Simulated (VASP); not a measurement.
# Ga2SnSe (Cm) in VASP: relaxation of cell and atoms with PBE

Aim: the relaxation of cell and atoms of Ga2SnSe with PBE.

Program: VASP 6.6.1. These are calculated values, not measurements. Logs are shortened: lines on timing, memory, paths and dates and some standing lists are left out, and cuts for length are marked.

## (1) The structure

The structure is monoclinic, space group Cm (No. 8). Conventional cell: a = 6.939 Å, b = 3.872 Å, c = 7.493 Å, α = 90.00°, β = 90.23°, γ = 90.00°. Ga (site symmetry m) has 3 Se at 2.65 to 2.68 Å and 2 Sn at 2.99 Å as nearest neighbours. Ga (site symmetry m) has 1 Se at 2.49 Å and 3 Sn at 2.80 to 2.81 Å as nearest neighbours. Sn (site symmetry m) is surrounded by 6 Ga at 2.80 to 3.06 Å. Se (site symmetry m) is surrounded by 4 Ga at 2.49 to 2.68 Å.

The cell was built by a generator and needn't be a form met in nature.

## (2) Relaxation of cell and atoms, PBE

INCAR reads:

```
SYSTEM = Ga2SnSe
  PREC = Accurate
  ENCUT = 520
  EDIFF = 1E-6
  ISMEAR = 0
  SIGMA = 0.1
  LREAL = .False.
  LASPH = .True.
  NELM = 120
  ALGO = Normal
  ISIF = 3
  LWAVE = .False.
  LCHARG = .False.
  GGA = PE
  IBRION = 2
  NSW = 90
  EDIFFG = -0.01
  KPAR = 4
```

KPOINTS reads:

```
regular mesh
0
Gamma
  10 10 6
  0 0 0
```

POSCAR reads:

```
Ga2SnSe
1.0
    3.4693252900     -1.9360000000      0.0000000000
    3.4693252900      1.9360000000      0.0000000000
   -0.0303099300      0.0000000000      7.4929125400
Ga Sn Se
2 1 1
Direct
    0.3356516100      0.3356516100      0.2278348900
    0.6674476900      0.6674476900      0.7455643900
    0.9976331700      0.9976331700      0.9648015500
    0.6676241100      0.6676241100      0.4126821400
```

Potentials or basis: VASP PAW PBE potentials, release 64 (Ga_d, Sn_d, Se).

Started as:

```
> cat potpaw_PBE.64/Ga_d/POTCAR potpaw_PBE.64/Sn_d/POTCAR potpaw_PBE.64/Se/POTCAR > POTCAR
> mpirun -np 4 vasp_std > vasp.out
```

OUTCAR:

```text
SYSTEM = Ga2SnSe
   PREC = Accurate
   ENCUT = 520
   EDIFF = 1E-6
   ISMEAR = 0
   LREAL = .False.
   LASPH = .True.
   NELM = 120
   ISIF = 3
   GGA = PE
   IBRION = 2
   NSW = 90
   EDIFFG = -0.01

 ion  position               nearest neighbor table
   1  0.336  0.336  0.228-   4 2.65   4 2.65   4 2.68   3 2.99   3 2.99   3 3.06
   2  0.667  0.667  0.746-   4 2.49   3 2.80   3 2.80   3 2.81
   3  0.998  0.998  0.965-   2 2.80   2 2.80   2 2.81   1 2.99   1 2.99   1 3.06
   4  0.668  0.668  0.413-   2 2.49   1 2.65   1 2.65   1 2.68

  LATTYP: Found a base centered monoclinic cell.
 ALAT       =     6.9386505800
 B/A-ratio  =     0.5580335766
 C/A-ratio  =     1.0798892029
 COS(beta)  =    -0.0040451135

  Lattice vectors:

 A1 = (   3.4693252900,  -1.9360000000,   0.0000000000)
 A2 = (   3.4693252900,   1.9360000000,   0.0000000000)
 A3 = (  -0.0303099300,   0.0000000000,   7.4929125400)

Analysis of symmetry for initial positions (statically):
=====================================================================
 Subroutine PRICEL returns:
 Original cell was already a primitive cell.

 Routine SETGRP: Setting up the symmetry group for a
 base centered monoclinic supercell.

 Subroutine GETGRP returns: Found  2 space group operations
 (whereof  2 operations were pure point group operations)
 out of a pool of  4 trial point group operations.

The static configuration has the point symmetry C_1h.

Analysis of symmetry for dynamics (positions and initial velocities):
=====================================================================
 Subroutine PRICEL returns:
 Original cell was already a primitive cell.

 Routine SETGRP: Setting up the symmetry group for a
 base centered monoclinic supercell.

 Subroutine GETGRP returns: Found  2 space group operations
 (whereof  2 operations were pure point group operations)
 out of a pool of  4 trial point group operations.

The dynamic configuration has the point symmetry C_1h.

 Subroutine INISYM returns: Found  2 space group operations
 (whereof  2 operations are pure point group operations),
 and found     1 'primitive' translations

----------------------------------------------------------------------------------------

                                     Primitive cell

  volume of cell :     100.6540

  direct lattice vectors                    reciprocal lattice vectors
     3.469325290 -1.936000000  0.000000000     0.144120242 -0.258264463  0.000582988
     3.469325290  1.936000000  0.000000000     0.144120242  0.258264463  0.000582988
    -0.030309930  0.000000000  7.492912540     0.000000000  0.000000000  0.133459452

  length of vectors
     3.972947768  3.972947768  7.492973844     0.295755840  0.295755840  0.133459452

  position of ions in fractional coordinates (direct lattice)
     0.335651610  0.335651610  0.227834890
     0.667447690  0.667447690  0.745564390
[... 87 lines left out ...]
   ISIF   =      3    stress and relaxation
   ISYM   =      2    0-nonsym 1-usesym 2-fastsym
   POTIM  = 0.5000    time-step for ionic-motion
   TEBEG  =    0.0;   TEEND  =   0.0 temperature during run
   PSTRESS=    0.0 pullay stress
   NELECT =      46.0000    total number of electrons
   NUPDOWN=      -1.0000    fix difference up-down
   EMIN   =  10.00;   EMAX   =-10.00  energy-range for DOS
   EFERMI =   0.00;   METHOD = LEGACY
   ISMEAR =     0;   SIGMA  =   0.10  broadening in eV -4-tet -1-fermi 0-gaus
   EFERMI_NEDOS =   21; number of points for ismear=-14 and -15
   IALGO  =     38    algorithm
   IMIX   =      4    mixing-type and parameters
     AMIX     =   0.40;   BMIX     =  1.00
     AMIX_MAG =   1.60;   BMIX_MAG =  1.00
  volume/ion in A,a.u.               =      25.16       169.81
  Fermi-wavevector in a.u.,A,eV,Ry     =   1.261006  2.382956 21.635110  1.590136
  Thomas-Fermi vector in A             =   2.394487
   LORBIT       =      0    0 simple, 1 ext, 2 COOP (PROOUT), +10 PAW based schemes
   GGA     = PE    functional components
   LHFCALC =     F    Hartree Fock is set to
   AEXX    =    0.0000 exact exchange contribution
   IVDW    =     0    specifies the selected vdW correction
   LEPSILON=     F    determine dielectric tensor
   LRPA    =     F    only Hartree local field effects (RPA)
 conjugate gradient relaxation of ions
 non-spin polarized calculation
 Gauss-broadening in eV      SIGMA  =   0.10
  energy-cutoff  :      520.00
  volume of cell :      100.65
 maximum number of plane-waves:      2731
 NGX is ok and might be reduce to    30
   NGX = 15   NGY = 15   NGZ = 27

--------------------------------------- Ionic step        1  -------------------------------------------

 number of electron      46.0000011 magnetization

 Free energy of the ion-electron system (eV)
  ---------------------------------------------------
  ext. energy  EPLUGINS =         0.00000000
  ---------------------------------------------------
  free energy    TOTEN  =       -13.60771143 eV

  energy without entropy =      -13.59720716  energy(sigma->0) =      -13.60245929

 E-fermi :   4.7650     XC(G=0):  -9.6653

 val. band max:        4.7608565556   @ k =  -0.3000   0.2000   0.3333
 cond. band min:       4.7695500553   @ k =  -0.2000   0.3000   0.1667
 fundamental gap:      0.0086934998
 Fermi energy:         4.7649938515

 k-point     1 :       0.0000    0.0000    0.0000
  band No.  band energies     occupation
      1     -16.6479      2.00000
      2     -16.6444      2.00000
      3     -16.5846      2.00000
      4     -16.5802      2.00000
      5     -16.5693      2.00000
      6     -10.3653      2.00000
[... 818 lines left out ...]
  FREE ENERGIE OF THE ION-ELECTRON SYSTEM (eV)
  ---------------------------------------------------
  free  energy   TOTEN  =       -13.6166439358 eV

  energy  without entropy=      -13.6060697693  energy(sigma->0) =      -13.61135685

[... ionic steps 4 to 23 ...]

--------------------------------------- Ionic step       24  -------------------------------------------

 number of electron      46.0000006 magnetization

------------------------ aborting loop because EDIFF is reached ----------------------------------------
[... 71 lines left out ...]
--------------------------------------- Ionic step       26  -------------------------------------------

 number of electron      46.0000007 magnetization

 Free energy of the ion-electron system (eV)
  ---------------------------------------------------
  ext. energy  EPLUGINS =         0.00000000
  ---------------------------------------------------
  free energy    TOTEN  =       -13.62178154 eV

  energy without entropy =      -13.61295090  energy(sigma->0) =      -13.61736622

 E-fermi :   4.5783     XC(G=0):  -9.5867

 val. band max:        4.5746037117   @ k =  -0.3000   0.3000   0.3333
 cond. band min:       4.5906550716   @ k =  -0.3000   0.1000   0.3333
 fundamental gap:      0.0160513599
 Fermi energy:         4.5783405418

 k-point     1 :       0.0000    0.0000    0.0000
  band No.  band energies     occupation
      1     -16.7569      2.00000
      2     -16.7514      2.00000
      3     -16.6967      2.00000
      4     -16.6907      2.00000
      5     -16.6783      2.00000
      6     -10.5187      2.00000
[... 742 lines left out ...]
  FREE ENERGIE OF THE ION-ELECTRON SYSTEM (eV)
  ---------------------------------------------------
  free  energy   TOTEN  =       -13.6217815442 eV

  energy  without entropy=      -13.6129508973  energy(sigma->0) =      -13.61736622

 reached required accuracy - stopping structural energy minimisation
```

OSZICAR:

```text
N       E                     dE             d eps       ncg     rms          rms(c)
DAV:   1     0.351571556224E+03    0.35157E+03   -0.22487E+04  9297   0.265E+03
DAV:   2     0.330503718223E+02   -0.31852E+03   -0.31294E+03  9625   0.534E+02
DAV:   3    -0.114955455969E+02   -0.44546E+02   -0.43338E+02 10976   0.171E+02
[... 199 lines left out ...]
DAV:   1    -0.136218480719E+02   -0.95113E-04   -0.15154E-02 11550   0.979E-01    0.606E-02
DAV:   2    -0.136218037921E+02    0.44280E-04   -0.55059E-04 11806   0.286E-01    0.282E-02
DAV:   3    -0.136217837475E+02    0.20045E-04   -0.75641E-05 11830   0.147E-01    0.759E-03
DAV:   4    -0.136217821344E+02    0.16132E-05   -0.14710E-05 11116   0.864E-02    0.335E-03
DAV:   5    -0.136217815442E+02    0.59014E-06   -0.30575E-06  7665   0.292E-02
  26 F= -.13621782E+02 E0= -.13617366E+02  d E =-.282366E-04
```

CONTCAR:

```text
Ga2SnSe
   1.00000000000000
     3.5547052073306142   -1.9504672180267977    0.0029647424882135
     3.5547052073306142    1.9504672180267977    0.0029647424882135
    -0.0261818646770793    0.0000000000000000    7.3683648806745881
  Ga              Sn              Se
     2     1     1
Direct
     0.3340993302836410    0.3340993302836410    0.2289368681366556
     0.6735915111655765    0.6735915111655765    0.7480524839746369
     0.9958229026954447    0.9958229026954447    0.9598142894097726
     0.6648428358553387    0.6648428358553387    0.4140793284789287

  0.00000000E+00  0.00000000E+00  0.00000000E+00
  0.00000000E+00  0.00000000E+00  0.00000000E+00
  0.00000000E+00  0.00000000E+00  0.00000000E+00
  0.00000000E+00  0.00000000E+00  0.00000000E+00
```

Wall time 17 min (4 MPI ranks of Intel Xeon Platinum 8488C (Sapphire Rapids), shared host); peak memory 0.58 GiB.

What came out:

| Item | Value |
| --- | --- |
| Free energy | -13.6218 eV |
| Relaxed volume | 25.54 Å³/atom |
| Relaxed cell | a = 4.055 Å, b = 4.055 Å, c = 7.368 Å, α = 90.14°, β = 90.14°, γ = 57.51° |
| Space group after relaxing (to 0.05 Å) | Cm (No. 8) |
| Energy gained by relaxing | 3.5 meV/atom |
| Ionic steps | 26 |
| Pressure after relaxing | 0.0 GPa |
| Largest force after relaxing | 0.007 eV/Å |
| Band gap on the k mesh | none (metal or under the smearing width) |

Forces in eV/Å, atoms in the order of the input:
```
Ga  -0.005  0.000 -0.002
Ga   0.003  0.000  0.002
Sn   0.007  0.000  0.001
Se  -0.006  0.000 -0.001
```

Step by step:
```tsv
step	energy change (eV)	largest force (eV/Å)	pressure (GPa)	volume (Å³)
1	0.0000	0.1127	0.40	100.65
2	-0.0072	0.1149	0.10	101.57
3	-0.0089	0.1208	-0.20	102.52
4	-0.0090	0.1200	-0.17	102.35
5	-0.0109	0.0948	-0.01	102.10
6	-0.0117	0.0906	0.13	101.87
7	-0.0118	0.0893	0.19	101.77
8	-0.0129	0.0306	0.01	102.19
9	-0.0129	0.0295	-0.03	102.24
10	-0.0132	0.0288	-0.01	102.20
11	-0.0133	0.0308	0.00	102.18
12	-0.0134	0.0329	0.02	102.14
13	-0.0134	0.0349	0.03	102.13
14	-0.0137	0.0212	0.00	102.21
15	-0.0137	0.0221	-0.06	102.26
16	-0.0137	0.0314	-0.07	102.35
17	-0.0138	0.0219	-0.06	102.29
18	-0.0139	0.0123	0.05	102.08
19	-0.0139	0.0143	0.02	102.10
20	-0.0139	0.0123	0.06	102.09
21	-0.0140	0.0149	0.02	102.20
22	-0.0140	0.0138	0.01	102.19
23	-0.0140	0.0147	-0.02	102.20
24	-0.0140	0.0101	0.03	102.16
25	-0.0140	0.0078	0.05	102.13
26	-0.0141	0.0073	-0.02	102.18
```

Final structure:
```
Ga Sn Se
1.0
     3.55471   -1.95047    0.00296
     3.55471    1.95047    0.00296
    -0.02618    0.00000    7.36836
Ga Sn Se
2 1 1
Direct
  0.33410 0.33410 0.22894
  0.67359 0.67359 0.74805
  0.99582 0.99582 0.95981
  0.66484 0.66484 0.41408
```

Levels at points of the mesh, in eV from the Fermi level:
```csv
k point,band 21,band 22,band 23,band 24,band 25,band 26
"(0.00, 0.00, 0.00)",-1.62,-1.19,1.54,2.11,2.38,3.64
"(0.50, 0.00, 0.00)",-2.87,-2.27,-0.62,0.12,1.30,2.80
"(0.50, 0.50, 0.00)",-2.50,-2.48,-0.22,0.68,1.58,3.32
"(0.00, 0.00, 0.50)",-1.61,0.83,1.65,2.25,2.95,3.29
"(0.50, 0.00, 0.50)",-2.77,-2.66,-0.93,-0.37,1.06,2.27
"(0.50, 0.50, 0.50)",-2.44,-2.41,-1.15,0.21,1.05,2.83
```
